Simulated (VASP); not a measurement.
# CaCrO3 (Pm-3m) in VASP: single point with PBE

Aim: the single point of CaCrO3 with PBE.

Everything below comes from runs of VASP 6.6.1. Logs are shortened: lines on timing, memory, paths and dates and some standing lists are left out, and cuts for length are marked.

## (1) The crystal as given

It takes space group Pm-3m (No. 221, cubic). Conventional cell: a = 3.780 Å, b = 3.780 Å, c = 3.780 Å, α = 90.00°, β = 90.00°, γ = 90.00°. Ca (site symmetry m-3m) has 12 O at 2.67 Å as nearest neighbours. Cr (site symmetry m-3m) is surrounded by 6 O at 1.89 Å. O (site symmetry 4/mmm) is surrounded by 2 Cr at 1.89 Å.

The cell was built by a generator and needn't be a form met in nature.

## (2) Single point, PBE, collinear spin, typed start

Input file INCAR:

```
SYSTEM = CaCrO3
ALGO = Normal
EDIFF = 1E-7
ENCUT = 520
GGA = PE
ISIF = 2
ISMEAR = 0
ISPIN = 2
LASPH = .TRUE.
LCHARG = .FALSE.
LMAXMIX = 4
LORBIT = 11
LREAL = .FALSE.
LWAVE = .FALSE.
MAGMOM = 0 1.37 0 0 0
NBANDS = 32
NELM = 150
PREC = Accurate
SIGMA = 0.1
```

Input file KPOINTS:

```
k-points
0
G
  10 10 10
  0 0 0
```

Input file POSCAR:

```
CaCrO3
1.0
    3.7802595851      0.0000000000      0.0000000000
    0.0000000000      3.7802595851      0.0000000000
    0.0000000000      0.0000000000      3.7802595851
Ca Cr O
1 1 3
Direct
    0.5000000000      0.5000000000      0.5000000000
    0.0000000000      0.0000000000      0.0000000000
    0.5000000000      0.0000000000      0.0000000000
    0.0000000000      0.5000000000      0.0000000000
    0.0000000000      0.0000000000      0.5000000000
```

Potentials or basis: VASP PAW PBE potentials, release 64 (Ca_sv, Cr_pv, O).

Run with:

```console
> cat potpaw_PBE.64/Ca_sv/POTCAR potpaw_PBE.64/Cr_pv/POTCAR potpaw_PBE.64/O/POTCAR > POTCAR
> mpirun -np 1 vasp_std > vasp.out
```

OUTCAR:

```text
SYSTEM = CaCrO3
   EDIFF = 1E-7
   ENCUT = 520
   GGA = PE
   ISIF = 2
   ISMEAR = 0
   ISPIN = 2
   LASPH = .TRUE.
   LORBIT = 11
   LREAL = .FALSE.
   NELM = 150
   PREC = Accurate

 ion  position               nearest neighbor table
   1  0.500  0.500  0.500-
   2  0.000  0.000  0.000-   3 1.89   4 1.89   5 1.89   5 1.89   4 1.89   3 1.89
   3  0.500  0.000  0.000-   2 1.89   2 1.89
   4  0.000  0.500  0.000-   2 1.89   2 1.89
   5  0.000  0.000  0.500-   2 1.89   2 1.89

  LATTYP: Found a simple cubic cell.
 ALAT       =     3.7802595851

  Lattice vectors:

 A1 = (   3.7802595851,   0.0000000000,   0.0000000000)
 A2 = (   0.0000000000,   3.7802595851,   0.0000000000)
 A3 = (   0.0000000000,   0.0000000000,   3.7802595851)

Analysis of symmetry for initial positions (statically):
=====================================================================
 Subroutine PRICEL returns:
 Original cell was already a primitive cell.

 Routine SETGRP: Setting up the symmetry group for a
 simple cubic supercell.

 Subroutine GETGRP returns: Found 48 space group operations
 (whereof 48 operations were pure point group operations)
 out of a pool of 48 trial point group operations.

The static configuration has the point symmetry O_h .

Analysis of symmetry for dynamics (positions and initial velocities):
=====================================================================
 Subroutine PRICEL returns:
 Original cell was already a primitive cell.

 Routine SETGRP: Setting up the symmetry group for a
 simple cubic supercell.

 Subroutine GETGRP returns: Found 48 space group operations
 (whereof 48 operations were pure point group operations)
 out of a pool of 48 trial point group operations.

The dynamic configuration has the point symmetry O_h .

Analysis of structural, dynamic, and magnetic symmetry:
=====================================================================
 Subroutine PRICEL returns:
 Original cell was already a primitive cell.

 Routine SETGRP: Setting up the symmetry group for a
 simple cubic supercell.

 Subroutine GETGRP returns: Found 48 space group operations
 (whereof 48 operations were pure point group operations)
 out of a pool of 48 trial point group operations.

The overall configuration has the point symmetry O_h .

 Subroutine INISYM returns: Found 48 space group operations
 (whereof 48 operations are pure point group operations),
 and found     1 'primitive' translations

----------------------------------------------------------------------------------------

                                     Primitive cell

  volume of cell :      54.0213

  direct lattice vectors                    reciprocal lattice vectors
     3.780259585  0.000000000  0.000000000     0.264532098  0.000000000  0.000000000
     0.000000000  3.780259585  0.000000000     0.000000000  0.264532098  0.000000000
     0.000000000  0.000000000  3.780259585     0.000000000  0.000000000  0.264532098

  length of vectors
     3.780259585  3.780259585  3.780259585     0.264532098  0.264532098  0.264532098

  position of ions in fractional coordinates (direct lattice)
     0.500000000  0.500000000  0.500000000
     0.000000000  0.000000000  0.000000000
     0.500000000  0.000000000  0.000000000
     0.000000000  0.500000000  0.000000000
     0.000000000  0.000000000  0.500000000

  ion indices of the primitive-cell ions
   primitive index   ion index
                 1           1
                 2           2
                 3           3
                 4           4
                 5           5

----------------------------------------------------------------------------------------

 KPOINTS: k-points

Automatic generation of k-mesh.
 Grid dimensions read from file:
 generate k-points for:   10   10   10

 Generating k-lattice:

  Cartesian coordinates                     Fractional coordinates (reciprocal lattice)
     0.026453210  0.000000000  0.000000000     0.100000000  0.000000000  0.000000000
     0.000000000  0.026453210  0.000000000     0.000000000  0.100000000  0.000000000
     0.000000000  0.000000000  0.026453210     0.000000000  0.000000000  0.100000000

  Length of vectors
     0.026453210  0.026453210  0.026453210

  Shift w.r.t. Gamma in fractional coordinates (k-lattice)
     0.000000000  0.000000000  0.000000000

 Subroutine IBZKPT returns following result:
 ===========================================

 Found     56 irreducible k-points:

 Following reciprocal coordinates:
            Coordinates               Weight
  0.000000  0.000000  0.000000      1.000000
  0.100000  0.000000  0.000000      6.000000
  0.200000  0.000000  0.000000      6.000000
  0.300000  0.000000  0.000000      6.000000
  0.400000  0.000000  0.000000      6.000000
  0.500000  0.000000  0.000000      3.000000
[... 16 lines left out ...]
  0.200000  0.100000  0.100000     24.000000
  0.300000  0.100000  0.100000     24.000000
 [... further k-points ...]
   k-points           NKPTS =     56   k-points in BZ     NKDIM =     56   number of bands    NBANDS=     32
   number of dos      NEDOS =    301   number of ions     NIONS =      5
   total plane-waves  NPLWV =  21952
   dimension x,y,z NGX =    28 NGY =   28 NGZ =   28
   dimension x,y,z NGXF=    56 NGYF=   56 NGZF=   56
   ions per type =               1   1   3
   NGX,Y,Z   is equivalent  to a cutoff of  12.31, 12.31, 12.31 a.u.
   NGXF,Y,Z  is equivalent  to a cutoff of  24.63, 24.63, 24.63 a.u.
 SYSTEM =  CaCrO3
   PREC   = accura    normal or accurate (medium, high low for compatibility)
   ISTART =      0    job   : 0-new  1-cont  2-samecut
   ICHARG =      2    charge: 1-file 2-atom 10-const
   ISPIN  =      2    spin polarized calculation?
   LNONCOLLINEAR =      F non collinear calculations
   LSORBIT =      F    spin-orbit coupling
   LASPH  =      T    aspherical Exc in radial PAW
   ENCUT  =  520.0 eV  38.22 Ry    6.18 a.u.   7.03  7.03  7.03*2*pi/ulx,y,z
   NELM   =    150;   NELMIN=  2; NELMDL= -5     # of ELM steps
   EDIFF  = 0.1E-06   stopping-criterion for ELM
   LREAL  =      F    real-space projection
   EDIFFG = 0.1E-05   stopping-criterion for IOM
   NSW    =      0    number of steps for IOM
   IBRION =     -1    ionic relax: 0-MD 1-quasi-New 2-CG
   NFREE  =      0    steps in history (QN), initial steepest desc. (CG)
   ISIF   =      2    stress and relaxation
   ISYM   =      2    0-nonsym 1-usesym 2-fastsym
   POTIM  = 0.5000    time-step for ionic-motion
   TEBEG  =    0.0;   TEEND  =   0.0 temperature during run
   PSTRESS=    0.0 pullay stress
   NELECT =      40.0000    total number of electrons
   NUPDOWN=      -1.0000    fix difference up-down
   EMIN   =  10.00;   EMAX   =-10.00  energy-range for DOS
   EFERMI =   0.00;   METHOD = LEGACY
   ISMEAR =     0;   SIGMA  =   0.10  broadening in eV -4-tet -1-fermi 0-gaus
   EFERMI_NEDOS =   21; number of points for ismear=-14 and -15
   IALGO  =     38    algorithm
   IMIX   =      4    mixing-type and parameters
     AMIX     =   0.40;   BMIX     =  1.00
     AMIX_MAG =   1.60;   BMIX_MAG =  1.00
  volume/ion in A,a.u.               =      10.80        72.91
  Fermi-wavevector in a.u.,A,eV,Ry     =   1.481062  2.798801 29.844982  2.193544
  Thomas-Fermi vector in A             =   2.595019
   LORBIT       =     11    0 simple, 1 ext, 2 COOP (PROOUT), +10 PAW based schemes
   GGA     = PE    functional components
   LHFCALC =     F    Hartree Fock is set to
   AEXX    =    0.0000 exact exchange contribution
   IVDW    =     0    specifies the selected vdW correction
   LEPSILON=     F    determine dielectric tensor
   LRPA    =     F    only Hartree local field effects (RPA)
 spin polarized calculation
 Gauss-broadening in eV      SIGMA  =   0.10
  energy-cutoff  :      520.00
  volume of cell :       54.02
 maximum number of plane-waves:      1472
   NGX = 15   NGY = 15   NGZ = 15

 number of electron      39.9999967 magnetization       1.9912074

 Free energy of the ion-electron system (eV)
  ---------------------------------------------------
  ext. energy  EPLUGINS =         0.00000000
  ---------------------------------------------------
  free energy    TOTEN  =       -38.07811964 eV

  energy without entropy =      -38.05257345  energy(sigma->0) =      -38.06534654

 E-fermi :   5.6934     XC(G=0): -11.4984

 val. band max:        5.6873943476   @ k =   0.4000   0.2000   0.0000
 cond. band min:       5.6937125700   @ k =   0.5000   0.4000   0.2000
 fundamental gap:      0.0063182224
 Fermi energy:         5.6934405930

 spin component 1

 k-point     1 :       0.0000    0.0000    0.0000
  band No.  band energies     occupation
      1     -39.4543      1.00000
      2     -39.4542      1.00000
      3     -39.4542      1.00000
      4     -34.4569      1.00000
      5     -15.4259      1.00000
      6     -15.4259      1.00000
[... 24 lines left out ...]
     31      11.1467      0.00000
     32      18.7221      0.00000

 k-point     2 :       0.1000    0.0000    0.0000
  band No.  band energies     occupation
      1     -39.4558      1.00000
      2     -39.4542      1.00000
      3     -39.4542      1.00000
      4     -34.4560      1.00000
      5     -15.4734      1.00000
      6     -15.4243      1.00000
[... 24 lines left out ...]
     31      11.2391      0.00000
     32      18.8044      0.00000
[... 733 lines left out ...]
     31      11.9788      0.00000
     32      18.6425      0.00000

 k-point    24 :       0.3000    0.1000    0.1000
  band No.  band energies     occupation
      1     -39.4646      1.00000
      2     -39.4552      1.00000
      3     -39.4551      1.00000
      4     -34.4486      1.00000
      5     -15.6862      1.00000
      6     -15.4483      1.00000
[... 24 lines left out ...]
     31      12.7262      0.00000
     32      17.3763      0.00000

 [... further k-points ...]

 spin component 2

 k-point     1 :       0.0000    0.0000    0.0000
  band No.  band energies     occupation
      1     -37.4930      1.00000
      2     -37.4930      1.00000
      3     -37.4930      1.00000
      4     -34.4511      1.00000
      5     -15.4193      1.00000
      6     -15.4193      1.00000
[... 24 lines left out ...]
     31      12.8312      0.00000
     32      19.5697      0.00000

 k-point     2 :       0.1000    0.0000    0.0000
  band No.  band energies     occupation
      1     -37.4950      1.00000
      2     -37.4929      1.00000
      3     -37.4929      1.00000
      4     -34.4501      1.00000
      5     -15.4651      1.00000
      6     -15.4177      1.00000
[... 24 lines left out ...]
     31      12.8317      0.00000
     32      19.5845      0.00000
[... 733 lines left out ...]
     31      12.8337      0.00000
     32      18.8246      0.00000

 k-point    24 :       0.3000    0.1000    0.1000
  band No.  band energies     occupation
      1     -37.5061      1.00000
      2     -37.4942      1.00000
      3     -37.4942      1.00000
      4     -34.4426      1.00000
      5     -15.6728      1.00000
      6     -15.4410      1.00000
[... 24 lines left out ...]
     31      12.8430      0.00000
     32      17.4559      0.00000

 [... further k-points ...]

------------------------ aborting loop because EDIFF is reached ----------------------------------------

  FORCE on cell =-STRESS in cart. coord.  units (eV):
  Direction    XX          YY          ZZ          XY          YZ          ZX
  --------------------------------------------------------------------------------------
  -------------------------------------------------------------------------------------
  Total        0.1854744      0.1854744      0.1854744      0.0000000     -0.0000000      0.0000000
  in kB        5.5008487      5.5008487      5.5008487      0.0000000     -0.0000000      0.0000000
  external PRESSURE =       5.5008487 kB  Pullay stress =       0.0000000 kB

 VOLUME and BASIS-vectors are now :
 -----------------------------------------------------------------------------
  energy-cutoff  :      520.00
  volume of cell :       54.02
      direct lattice vectors                 reciprocal lattice vectors
     3.780259585  0.000000000  0.000000000     0.264532098  0.000000000  0.000000000
     0.000000000  3.780259585  0.000000000     0.000000000  0.264532098  0.000000000
     0.000000000  0.000000000  3.780259585     0.000000000  0.000000000  0.264532098

 POSITION                                       TOTAL-FORCE (eV/Angst)
 -----------------------------------------------------------------------------------
      1.89013      1.89013      1.89013         0.000000      0.000000      0.000000
      0.00000      0.00000      0.00000         0.000000      0.000000      0.000000
      1.89013      0.00000      0.00000         0.000000      0.000000      0.000000
      0.00000      1.89013      0.00000         0.000000      0.000000      0.000000
      0.00000      0.00000      1.89013         0.000000      0.000000      0.000000
 -----------------------------------------------------------------------------------
    total drift:                               -0.000000      0.000000     -0.000000

  FREE ENERGIE OF THE ION-ELECTRON SYSTEM (eV)
  ---------------------------------------------------
  free  energy   TOTEN  =       -38.0781196427 eV

  energy  without entropy=      -38.0525734463  energy(sigma->0) =      -38.06534654

 total charge

# of ion       s       p       d       tot
------------------------------------------
    1        2.015   5.849   0.209   8.072
    2        0.368   6.485   4.073  10.926
    3        1.564   3.478   0.000   5.042
    4        1.564   3.478   0.000   5.042
    5        1.564   3.478   0.000   5.042
--------------------------------------------------
tot          7.073  22.769   4.281  34.123

 magnetization (x)

# of ion       s       p       d       tot
------------------------------------------
    1        0.001  -0.000   0.007   0.007
    2        0.008   0.012   1.798   1.819
    3       -0.000   0.022   0.000   0.022
    4       -0.000   0.022   0.000   0.022
    5       -0.000   0.022   0.000   0.022
--------------------------------------------------
tot          0.008   0.078   1.805   1.891
```

Run time: 2.3 min. Hardware: 1 thread of Intel Xeon Platinum 8488C (Sapphire Rapids), shared host; peak memory 0.27 GiB.

What came out:

| Quantity | Value |
| --- | --- |
| Free energy | -38.0781 eV |
| Pressure | 0.6 GPa |
| Band gap on the k mesh | none (metal or under the smearing width) |
| Net moment | 1.99 μB per cell |
| Site moments | Ca +0.01; Cr +1.82; O +0.02 μB |
| Valence electrons inside the program's atomic spheres | Ca 8.07; Cr 10.93; O 5.04 |

Levels at points of the mesh, in eV from the Fermi level:
Spin up:
```
           k point  band 17  band 18  band 19  band 20  band 21  band 22  band 23  band 24  band 25  band 26
(0.00, 0.00, 0.00)    -2.07    -2.07    -2.07    -1.79    -1.79    -1.79     0.42     0.42     3.78     3.78
(0.50, 0.00, 0.00)    -3.32    -2.15    -2.15    -2.00     0.15     0.15     0.44     2.96     4.43     5.28
(0.50, 0.50, 0.00)    -3.27    -3.27    -1.32     0.06     0.06     0.17     1.56     4.43     5.00     5.49
(0.50, 0.50, 0.50)    -1.22    -1.22    -1.22     0.37     0.37     0.38     4.43     4.92     4.92     4.92
```
Spin down:
```csv
k point,band 17,band 18,band 19,band 20,band 21,band 22
"(0.00, 0.00, 0.00)",-1.76,-1.76,-1.76,0.03,0.03,0.03
"(0.50, 0.00, 0.00)",-3.24,-2.11,-2.11,0.15,1.52,1.89
"(0.50, 0.50, 0.00)",-3.17,-3.17,-1.22,1.86,1.86,2.16
"(0.50, 0.50, 0.50)",-1.12,-1.12,-1.12,2.36,2.36,2.36
```

Caveat: a cell with one magnetic atom can't hold antiferromagnetic order, which such compounds often take; semilocal functionals often make such compounds metallic where correlation or magnetic order opens a gap, which also shifts bond lengths. With open d or f shells a metallic result of PBE can be an artefact of self-interaction; +U or a hybrid may open a gap.
